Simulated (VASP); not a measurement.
Here is the system:

```yaml
crystal:
  lattice:
    - [0.00000, 3.13656, 3.13656]
    - [3.13656, 0.00000, 3.13656]
    - [3.13656, 3.13656, 0.00000]
  atoms:
    - { symbol: Mg, position: [0.25000, 0.25000, 0.25000] }
    - { symbol: Mg, position: [0.75000, 0.75000, 0.75000] }
    - { symbol: Si, position: [0.00000, 0.00000, 0.00000] }
```

Computed with optB86b-vdW, VASP's PBE PAW potentials (set 64) (plane waves; VASP). Run with 520 eV cut-off, 6×6×6 Γ-centred mesh, Gaussian smearing of 0.050 eV, potentials Mg Si.

Q: Give the stress tensor in GPa (positive for a compressed cell).

A: 
```
1.78  0.00  0.00
0.00  1.78  0.00
0.00  0.00  1.78
```
The pressure is its mean diagonal, 1.78 GPa.

The compound is Mg2Si in the antifluorite structure. This cell is one point of a volume scan, at 0.97 of the reference volume.
